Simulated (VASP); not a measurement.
A convergence study with VASP on Al (fcc): a few settings are varied, all else stays as given below, so the limit is that of these other settings. The cell's lengths are 1 % over those of the tabulated start, so it is off equilibrium.

```yaml
crystal:
  lattice:
    - [0.00000, 2.04525, 2.04525]
    - [2.04525, 0.00000, 2.04525]
    - [2.04525, 2.04525, 0.00000]
  atoms:
    - { symbol: Al, position: [0.00000, 0.00000, 0.00000] }
```

Calculation: PBEsol GGA, VASP's PBE PAW potentials (set 64) (plane waves; VASP 6.6.1). The last row used: LREAL = Auto, 600 eV cut-off, 13×13×13 Γ-centred mesh, first-order Methfessel-Paxton smearing of 0.10 eV, potentials Al.

```
setting                                        E (eV/atom)  pressure (GPa)  plane waves
---------------------------------------------  -----------  --------------  -----------
ENCUT = 300, LREAL = .FALSE., PREC = Normal        -4.0726           -4.09          208
ENCUT = 400, LREAL = .FALSE., PREC = Normal        -4.0758           -4.05          331
ENCUT = 500, LREAL = .FALSE., PREC = Normal        -4.0762           -4.03          445
ENCUT = 600, LREAL = .FALSE., PREC = Normal        -4.0763           -4.03          584
ENCUT = 500, LREAL = .FALSE., PREC = Accurate      -4.0763           -4.03          445
ENCUT = 600, LREAL = .FALSE., PREC = Accurate      -4.0763           -4.03          584
ENCUT = 300, LREAL = Auto, PREC = Normal           -4.0728           -3.88          208
ENCUT = 400, LREAL = Auto, PREC = Normal           -4.0761           -4.06          331
ENCUT = 500, LREAL = Auto, PREC = Normal           -4.0762           -3.67          445
ENCUT = 600, LREAL = Auto, PREC = Normal           -4.0766           -4.30          584
ENCUT = 300, LREAL = Auto, PREC = Accurate         -4.0730           -4.08          208
ENCUT = 400, LREAL = Auto, PREC = Accurate         -4.0762           -4.05          331
ENCUT = 500, LREAL = Auto, PREC = Accurate         -4.0764           -4.08          445
ENCUT = 600, LREAL = Auto, PREC = Accurate         -4.0765           -3.99          584
```

With LREAL = .FALSE. the pressure settles at -4.03 GPa. With LREAL = Auto (projection in real space) it scatters between -3.67 and -4.30 GPa and doesn't settle smoothly with the cut-off, though the energies hardly change.

 

Left out are rungs that failed or repeat a setting and relaxations that didn't move; long series are thinned to 24 rows.

The compound is Al in the fcc structure. The cell was not relaxed at this level.
